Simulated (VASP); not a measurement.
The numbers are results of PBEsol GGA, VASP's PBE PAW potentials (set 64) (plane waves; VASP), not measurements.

VASP input:

### POSCAR
```
SrTe
1
    0.0000000000     3.1877924614     3.1877924614
    3.1877924614     0.0000000000     3.1877924614
    3.1877924614     3.1877924614     0.0000000000
Sr Te
1 1
Direct
  0.0000000000   0.0000000000   0.0000000000
  0.5000000000   0.5000000000   0.5000000000
```

KPOINTS:
```
K-points
0
G
7 7 7
```

### INCAR
```
SYSTEM = SrTe
PREC = Accurate; ENCUT = 500; LREAL = .FALSE.
LASPH = .TRUE.
EDIFF = 1E-6; NELM = 100; ALGO = Normal
LMAXMIX = 4
ISMEAR = 0; SIGMA = 0.05
GGA = PS
IBRION = 2; NSW = 40; ISIF = 3
EDIFFG = -0.02; PSTRESS = 100
LWAVE = .FALSE.; LCHARG = .FALSE.
```

POTCAR, in this order: Sr_sv Te (PBE.64 set). Program: vasp_std.

The run wrote:

File OSZICAR:
```
       N       E                     dE             d eps       ncg     rms          rms(c)
DAV:   1     0.728260245119E+02    0.72826E+02   -0.70382E+03   480   0.114E+03
DAV:   2    -0.434229015385E+01   -0.77168E+02   -0.71966E+02   576   0.209E+02
DAV:   3    -0.859646552438E+01   -0.42542E+01   -0.42129E+01   640   0.450E+01
DAV:   4    -0.881907997940E+01   -0.22261E+00   -0.22241E+00   736   0.949E+00
DAV:   5    -0.882212242896E+01   -0.30424E-02   -0.30423E-02   644   0.122E+00    0.206E+01
DAV:   6    -0.873730056605E+01    0.84822E-01   -0.12825E-01   572   0.232E+00    0.122E+01
DAV:   7    -0.872749675638E+01    0.98038E-02   -0.14419E-01   632   0.283E+00    0.711E-01
DAV:   8    -0.872601128424E+01    0.14855E-02   -0.18049E-02   584   0.738E-01    0.255E-01
DAV:   9    -0.872614238640E+01   -0.13110E-03   -0.71118E-04   608   0.212E-01    0.734E-02
DAV:  10    -0.872618151695E+01   -0.39131E-04   -0.50093E-05   660   0.507E-02    0.185E-02
DAV:  11    -0.872618785254E+01   -0.63356E-05   -0.62493E-06   600   0.215E-02    0.114E-02
DAV:  12    -0.872618774650E+01    0.10604E-06   -0.28847E-07   416   0.398E-03
   1 F= -.46823890E+01 E0= -.46823890E+01  d E =-.468239E+01
       N       E                     dE             d eps       ncg     rms          rms(c)
DAV:   1    -0.991513264933E+01   -0.11889E+01   -0.42342E+01   556   0.514E+01    0.147E+01
DAV:   2    -0.857183297024E+01    0.13433E+01   -0.27944E+00   540   0.159E+01    0.529E+00
DAV:   3    -0.811984573476E+01    0.45199E+00   -0.15980E+00   840   0.852E+00    0.248E+00
DAV:   4    -0.814439277993E+01   -0.24547E-01   -0.40993E-02   792   0.148E+00    0.143E+00
DAV:   5    -0.816243271793E+01   -0.18040E-01   -0.19878E-02   768   0.763E-01    0.502E-01
DAV:   6    -0.816616982382E+01   -0.37371E-02   -0.10129E-02   792   0.598E-01    0.212E-01
DAV:   7    -0.816614900574E+01    0.20818E-04   -0.28841E-04   588   0.160E-01    0.102E-01
DAV:   8    -0.816614074409E+01    0.82616E-05   -0.22209E-05   772   0.366E-02    0.382E-02
DAV:   9    -0.816614083097E+01   -0.86875E-07   -0.18845E-06   544   0.122E-02
   2 F= -.46870227E+01 E0= -.46870227E+01  d E =-.463367E-02
       N       E                     dE             d eps       ncg     rms          rms(c)
DAV:   1    -0.885914049639E+01   -0.69300E+00   -0.91187E+00   536   0.244E+01    0.685E+00
DAV:   2    -0.862629876932E+01    0.23284E+00   -0.89365E-01   700   0.737E+00    0.359E+00
DAV:   3    -0.852478418846E+01    0.10151E+00   -0.13243E-01   844   0.243E+00    0.333E+00
DAV:   4    -0.850647960394E+01    0.18305E-01   -0.59740E-02   800   0.148E+00    0.169E+00
DAV:   5    -0.850720344764E+01   -0.72384E-03   -0.32700E-02   796   0.106E+00    0.167E-01
DAV:   6    -0.850736533903E+01   -0.16189E-03   -0.44443E-04   560   0.188E-01    0.842E-02
DAV:   7    -0.850736763082E+01   -0.22918E-05   -0.47746E-05   772   0.589E-02    0.234E-02
DAV:   8    -0.850736840261E+01   -0.77179E-06   -0.13522E-06   476   0.788E-03
   3 F= -.47628785E+01 E0= -.47628785E+01  d E =-.804895E-01
```

File OUTCAR:
```
------------------------ aborting loop because EDIFF is reached ----------------------------------------
  FORCE on cell =-STRESS in cart. coord.  units (eV):
  Direction    XX          YY          ZZ          XY          YZ          ZX
  --------------------------------------------------------------------------------------
  Total        3.7181800      3.7181800      3.7181800      0.0000000      0.0000000      0.0000000
  in kB       99.2973692     99.2973692     99.2973692      0.0000000      0.0000000      0.0000000
  external PRESSURE =      -0.7026308 kB  Pullay stress =     100.0000000 kB
  volume of cell :       59.99
      direct lattice vectors                 reciprocal lattice vectors
     0.000000000  3.107118030  3.107118030    -0.160920826  0.160920826  0.160920826
     3.107118030  0.000000000  3.107118030     0.160920826 -0.160920826  0.160920826
     3.107118030  3.107118030  0.000000000     0.160920826  0.160920826 -0.160920826
 POSITION                                       TOTAL-FORCE (eV/Angst)
 -----------------------------------------------------------------------------------
      0.00000      0.00000      0.00000         0.000000     -0.000000      0.000000
      3.10712      3.10712      3.10712        -0.000000      0.000000     -0.000000
 -----------------------------------------------------------------------------------
    total drift:                                0.000000      0.000000      0.000000
  FREE ENERGIE OF THE ION-ELECTRON SYSTEM (eV)
  ---------------------------------------------------
  free  energy   TOTEN  =        -8.5073684026 eV

  energy  without entropy=       -8.5073684026  energy(sigma->0) =       -8.50736840
  enthalpy is  TOTEN    =        -4.7628784745 eV   P V=        3.7444899281

 reached required accuracy - stopping structural energy minimisation
```
(Selected blocks of OUTCAR.)

### CONTCAR
```
SrTe
   1.00000000000000
     0.0000000000000000    3.1071180304613608    3.1071180304613608
     3.1071180304613608    0.0000000000000000    3.1071180304613608
     3.1071180304613608    3.1071180304613608    0.0000000000000000
  Sr              Te
     1     1
Direct
     0.0000000000000000    0.0000000000000000    0.0000000000000000
     0.5000000000000000    0.5000000000000000    0.5000000000000000
```

Energy and stress use the plane-wave basis of the starting cell.

The compound is SrTe in the rock salt structure. This run relaxes it under an external pressure of 10 GPa. Symmetry was kept, so distortions that lower it aren't found.
